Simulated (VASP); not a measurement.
OSZICAR of a VASP run on W:

File OSZICAR:
```
       N       E                     dE             d eps       ncg     rms          rms(c)
DAV:   1     0.947022221695E+03    0.94702E+03   -0.48305E+04  1876   0.138E+03
DAV:   2    -0.357156024085E+02   -0.98274E+03   -0.96566E+03  1690   0.475E+02
DAV:   3    -0.762306838785E+02   -0.40515E+02   -0.39273E+02  1882   0.974E+01
DAV:   4    -0.779900440344E+02   -0.17594E+01   -0.17283E+01  1928   0.177E+01
DAV:   5    -0.780612675038E+02   -0.71223E-01   -0.70982E-01  2040   0.340E+00    0.440E+01
DAV:   6    -0.800028137650E+02   -0.19415E+01   -0.69661E+01  2026   0.372E+01    0.226E+01
DAV:   7    -0.102403031289E+03   -0.22400E+02   -0.34446E+02  2130   0.636E+01    0.237E+01
DAV:   8    -0.742982651043E+02    0.28105E+02   -0.13140E+02  2044   0.372E+01    0.106E+01
DAV:   9    -0.727463455317E+02    0.15519E+01   -0.14671E+01  1998   0.131E+01    0.552E+00
DAV:  10    -0.726620397341E+02    0.84306E-01   -0.11815E+00  2000   0.355E+00    0.409E+00
DAV:  11    -0.725742877620E+02    0.87752E-01   -0.83391E-02  1936   0.137E+00    0.386E+00
DAV:  12    -0.723665143355E+02    0.20777E+00   -0.32654E-01  1920   0.266E+00    0.279E+00
DAV:  13    -0.722886699868E+02    0.77844E-01   -0.38001E-01  1992   0.287E+00    0.173E+00
DAV:  14    -0.722806966896E+02    0.79733E-02   -0.31911E-02  1824   0.102E+00    0.106E+00
DAV:  15    -0.722756031181E+02    0.50936E-02   -0.37533E-02  2192   0.143E+00    0.372E-01
DAV:  16    -0.722746101030E+02    0.99302E-03   -0.49318E-03  1712   0.327E-01    0.113E-01
DAV:  17    -0.722745739636E+02    0.36139E-04   -0.81379E-04  1982   0.174E-01    0.102E-01
DAV:  18    -0.722745890183E+02   -0.15055E-04   -0.35074E-04  1728   0.124E-01    0.257E-02
DAV:  19    -0.722746068836E+02   -0.17865E-04   -0.51191E-05  1580   0.424E-02    0.127E-02
DAV:  20    -0.722746588811E+02   -0.51998E-04   -0.38458E-05  1344   0.521E-02    0.111E-02
DAV:  21    -0.722746733247E+02   -0.14444E-04   -0.46779E-06  1040   0.172E-02    0.855E-03
DAV:  22    -0.722746926615E+02   -0.19337E-04   -0.41751E-06  1060   0.101E-02    0.623E-03
DAV:  23    -0.722746970503E+02   -0.43888E-05   -0.11575E-06   954   0.555E-03
   1 F= -.72274697E+02 E0= -.72273397E+02  d E =-.722747E+02
       N       E                     dE             d eps       ncg     rms          rms(c)
DAV:   1    -0.709716592806E+02    0.13030E+01   -0.86168E+01  1644   0.108E+02    0.352E+00
DAV:   2    -0.726430614489E+02   -0.16714E+01   -0.18282E+01  1546   0.234E+01    0.279E+00
DAV:   3    -0.726458936398E+02   -0.28322E-02   -0.82273E-01  1938   0.610E+00    0.190E+00
DAV:   4    -0.726806177990E+02   -0.34724E-01   -0.78250E-01  1942   0.760E+00    0.178E+00
DAV:   5    -0.726034762430E+02    0.77142E-01   -0.41062E-01  1936   0.407E+00    0.278E-01
DAV:   6    -0.726040402505E+02   -0.56401E-03   -0.29014E-02  1736   0.102E+00    0.259E-01
DAV:   7    -0.726031432829E+02    0.89697E-03   -0.32978E-03  1846   0.376E-01    0.761E-02
DAV:   8    -0.726030874852E+02    0.55798E-04   -0.10949E-03  1738   0.275E-01    0.358E-02
DAV:   9    -0.726030901950E+02   -0.27098E-05   -0.24708E-04  2014   0.132E-01    0.132E-02
DAV:  10    -0.726030934491E+02   -0.32542E-05   -0.16071E-05  1136   0.363E-02
   2 F= -.72603093E+02 E0= -.72602480E+02  d E =-.328396E+00
       N       E                     dE             d eps       ncg     rms          rms(c)
DAV:   1    -0.725917900369E+02    0.11300E-01   -0.79931E-01  1604   0.104E+01    0.359E-01
DAV:   2    -0.726067285252E+02   -0.14938E-01   -0.16252E-01  1566   0.221E+00    0.287E-01
DAV:   3    -0.726066579008E+02    0.70624E-04   -0.12612E-02  1968   0.896E-01    0.223E-01
DAV:   4    -0.726061777087E+02    0.48019E-03   -0.64076E-03  1970   0.702E-01    0.142E-01
DAV:   5    -0.726059698918E+02    0.20782E-03   -0.20466E-03  1832   0.318E-01    0.268E-02
DAV:   6    -0.726059488148E+02    0.21077E-04   -0.21894E-04  1776   0.927E-02    0.201E-02
DAV:   7    -0.726059449469E+02    0.38679E-05   -0.21469E-05  1292   0.303E-02
   3 F= -.72605945E+02 E0= -.72605886E+02  d E =-.331248E+00
       N       E                     dE             d eps       ncg     rms          rms(c)
DAV:   1    -0.725709009389E+02    0.35048E-01   -0.34819E+00  1648   0.227E+01    0.591E-01
DAV:   2    -0.726271454163E+02   -0.56244E-01   -0.61961E-01  1500   0.475E+00    0.465E-01
DAV:   3    -0.726275846682E+02   -0.43925E-03   -0.45940E-02  1952   0.201E+00    0.350E-01
DAV:   4    -0.726253271557E+02    0.22575E-02   -0.14744E-02  1922   0.891E-01    0.213E-01
DAV:   5    -0.726253571297E+02   -0.29974E-04   -0.25551E-03  1832   0.482E-01    0.614E-02
DAV:   6    -0.726253267008E+02    0.30429E-04   -0.51595E-04  1996   0.199E-01    0.259E-02
DAV:   7    -0.726253147265E+02    0.11974E-04   -0.11976E-04  1862   0.948E-02    0.105E-02
DAV:   8    -0.726253179507E+02   -0.32242E-05   -0.10717E-05   962   0.260E-02
   4 F= -.72625318E+02 E0= -.72625160E+02  d E =-.193730E-01
       N       E                     dE             d eps       ncg     rms          rms(c)
DAV:   1    -0.724089919657E+02    0.21632E+00   -0.15018E+01  1648   0.471E+01    0.125E+00
DAV:   2    -0.726547001859E+02   -0.24571E+00   -0.26961E+00  1500   0.993E+00    0.995E-01
DAV:   3    -0.726542645480E+02    0.43564E-03   -0.19140E-01  1952   0.408E+00    0.726E-01
DAV:   4    -0.726461226345E+02    0.81419E-02   -0.61859E-02  1922   0.179E+00    0.456E-01
DAV:   5    -0.726459734875E+02    0.14915E-03   -0.12452E-02  1882   0.112E+00    0.137E-01
DAV:   6    -0.726458471153E+02    0.12637E-03   -0.23007E-03  1970   0.421E-01    0.589E-02
DAV:   7    -0.726457858011E+02    0.61314E-04   -0.51068E-04  1932   0.204E-01    0.232E-02
DAV:   8    -0.726457954940E+02   -0.96929E-05   -0.57934E-05  1670   0.570E-02
   5 F= -.72645795E+02 E0= -.72645665E+02  d E =-.398505E-01
       N       E                     dE             d eps       ncg     rms          rms(c)
DAV:   1    -0.726350670763E+02    0.10719E-01   -0.73829E-01  1654   0.105E+01    0.274E-01
DAV:   2    -0.726467348234E+02   -0.11668E-01   -0.12932E-01  1500   0.216E+00    0.208E-01
DAV:   3    -0.726469178457E+02   -0.18302E-03   -0.83087E-03  1950   0.834E-01    0.156E-01
DAV:   4    -0.726465287848E+02    0.38906E-03   -0.30321E-03  1928   0.417E-01    0.100E-01
DAV:   5    -0.726465111004E+02    0.17684E-04   -0.53946E-04  1852   0.227E-01    0.255E-02
DAV:   6    -0.726465066422E+02    0.44581E-05   -0.10491E-04  1896   0.864E-02    0.131E-02
DAV:   7    -0.726465042765E+02    0.23658E-05   -0.23793E-05  1206   0.462E-02
   6 F= -.72646504E+02 E0= -.72646423E+02  d E =-.405593E-01
       N       E                     dE             d eps       ncg     rms          rms(c)
DAV:   1    -0.726031521254E+02    0.43355E-01   -0.31153E+00  1670   0.211E+01    0.484E-01
DAV:   2    -0.726520283703E+02   -0.48876E-01   -0.53833E-01  1514   0.429E+00    0.431E-01
DAV:   3    -0.726518626047E+02    0.16577E-03   -0.23265E-02  1982   0.133E+00    0.265E-01
DAV:   4    -0.726517010786E+02    0.16153E-03   -0.11227E-02  1942   0.832E-01    0.242E-01
DAV:   5    -0.726508119774E+02    0.88910E-03   -0.63117E-03  1870   0.709E-01    0.527E-02
DAV:   6    -0.726508244204E+02   -0.12443E-04   -0.51266E-04  1882   0.166E-01    0.349E-02
DAV:   7    -0.726508160724E+02    0.83480E-05   -0.48639E-05  1696   0.644E-02
   7 F= -.72650816E+02 E0= -.72650154E+02  d E =-.431180E-02
       N       E                     dE             d eps       ncg     rms          rms(c)
DAV:   1    -0.726500379839E+02    0.78644E-03   -0.59154E-02  1684   0.292E+00    0.682E-02
DAV:   2    -0.726509514088E+02   -0.91342E-03   -0.10133E-02  1530   0.603E-01    0.626E-02
DAV:   3    -0.726509447809E+02    0.66279E-05   -0.44302E-04  1982   0.183E-01    0.379E-02
DAV:   4    -0.726509439284E+02    0.85255E-06   -0.20596E-04  1622   0.115E-01    0.346E-02
DAV:   5    -0.726509269806E+02    0.16948E-04   -0.12866E-04  1684   0.976E-02    0.652E-03
DAV:   6    -0.726509274814E+02   -0.50072E-06   -0.90503E-06   856   0.247E-02
   8 F= -.72650927E+02 E0= -.72650324E+02  d E =-.442320E-02
```

**Question.** Which electronic solver shows in the log?

**Answer.** It is blocked Davidson (ALGO = Normal, or the opening steps of other solvers). The INCAR had ALGO = Normal.

**Question.** Can the final energy be trusted as converged?

**Answer.** Self-consistency was reached. It stopped with EDIFF = 1E-5, NELM = 100, NSW = 50 and EDIFFG = -0.03 after 8 ionic steps (PBE GGA, plane waves, VASP's PBE PAW potentials (set 64)).

The cell is a thin slab with vacuum, built from W (bcc): (100) face.
